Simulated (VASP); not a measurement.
All values below come from PBE GGA, VASP's PBE PAW potentials (set 64) (plane waves; VASP).

The input files of a VASP run:

INCAR:
```
SYSTEM = ZnTe
PREC = Accurate; ENCUT = 520; LREAL = F
LASPH = T
EDIFF = 1E-6; NELM = 100; ALGO = Normal
LMAXMIX = 4
ISMEAR = 0; SIGMA = 0.05
GGA = PE
LWAVE = T; LCHARG = F
```

KPOINTS:
```
Automatic mesh
0
Gamma
6 6 6
0 0 0
```

### POSCAR
```
ZnTe
1.0
  0.0000000000   3.0288075875   3.0288075875
  3.0288075875   0.0000000000   3.0288075875
  3.0288075875   3.0288075875   0.0000000000
Zn Te
1 1
Cartesian
  0.0000000000   0.0000000000   0.0000000000
  1.5144037937   1.5144037937   1.5144037937
```

POTCAR, in this order: Zn Te (PBE.64 set). Program: vasp_std.

Unless said otherwise, spin-orbit coupling is left out, though it shifts the bands of the heavy elements here.

Predict the energy per atom (σ→0), pressure, band gap (on the k-mesh).

```yaml
energy per atom (σ→0): -2.574 eV/atom
band gap (on the k-mesh): 1.35 eV
pressure: 3.14 GPa
```

**OSZICAR**
```
...
DAV:   6    -0.515808268590E+01    0.16708E+00   -0.60342E-01   506   0.234E+01    0.389E+00
DAV:   7    -0.514755542473E+01    0.10527E-01   -0.12054E-01   456   0.409E+00    0.157E+00
DAV:   8    -0.514749456439E+01    0.60860E-04   -0.49565E-03   548   0.727E-01    0.398E-01
DAV:   9    -0.514771328093E+01   -0.21872E-03   -0.10742E-03   451   0.363E-01    0.138E-01
DAV:  10    -0.514773604577E+01   -0.22765E-04   -0.87745E-05   522   0.965E-02    0.989E-02
DAV:  11    -0.514779335466E+01   -0.57309E-04   -0.10041E-04   436   0.667E-02    0.460E-02
DAV:  12    -0.514779421361E+01   -0.85895E-06   -0.38854E-06   476   0.215E-02
   1 F= -.51477942E+01 E0= -.51477942E+01  d E =-.119238E-15
```

The compound is ZnTe in the zinc blende structure. The cell was held fixed in this run and is smaller than PBE's own equilibrium cell, hence the positive pressure.
